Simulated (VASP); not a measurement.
Computed with PBE GGA, VASP's PBE PAW potentials (set 64) (plane waves; VASP).

Input for VASP

### INCAR
```
# general
SYSTEM   =  Ag(100) slab
PREC     =  Normal
ENCUT    =  400
LREAL    =  .False.
LASPH    =  .True.

# electronic loop
EDIFF    =  1E-6
NELM     =  100
NELMIN   =  4
ALGO     =  Normal
LMAXMIX  =  4

# smearing
ISMEAR   =  1
SIGMA    =  0.1

# functional
GGA      =  PE

# output
LWAVE    =  .False.
LCHARG   =  .False.
LORBIT   =  11
LVHAR    =  .True.

# other
LDIPOL   =  .True.
IDIPOL   =  3
DIPOL    =  0.5 0.5 0.5
```

**POSCAR**
```
Ag(100) slab
1
    2.9327064093     0.0000000000     0.0000000000
    0.0000000000     2.9327064093     0.0000000000
    0.0000000000     0.0000000000    31.8006716294
Ag
8
Direct
  0.0000000000   0.5000000000   0.2722797375
  0.5000000000   0.0000000000   0.3364285189
  0.0000000000   0.5000000000   0.4022280343
  0.5000000000   0.0000000000   0.4673107277
  0.0000000000   0.5000000000   0.5326892723
  0.5000000000   0.0000000000   0.5977719657
  1.0000000000   0.5000000000   0.6635714811
  0.5000000000   0.0000000000   0.7277202625
```

File KPOINTS:
```
Automatic mesh
0
Gamma
9 9 1
0 0 0
```

POTCAR, in this order: Ag (PBE.64 set). Program: vasp_std. Read from the step before: WAVECAR.

Task: What will the output report for the number of irreducible k-points (NKPTS), largest plane-wave count, number of space-group operations, FFT grid (NGX, NGY, NGZ)?

Result: 
```yaml
number of irreducible k-points (NKPTS): 15
largest_plane_wave_count: 4998
number_of_space_group_operations: 16
FFT grid (NGX, NGY, NGZ): 14 × 14 × 160
```

The cell is a thin slab with vacuum, built from Ag (fcc): (100) face.
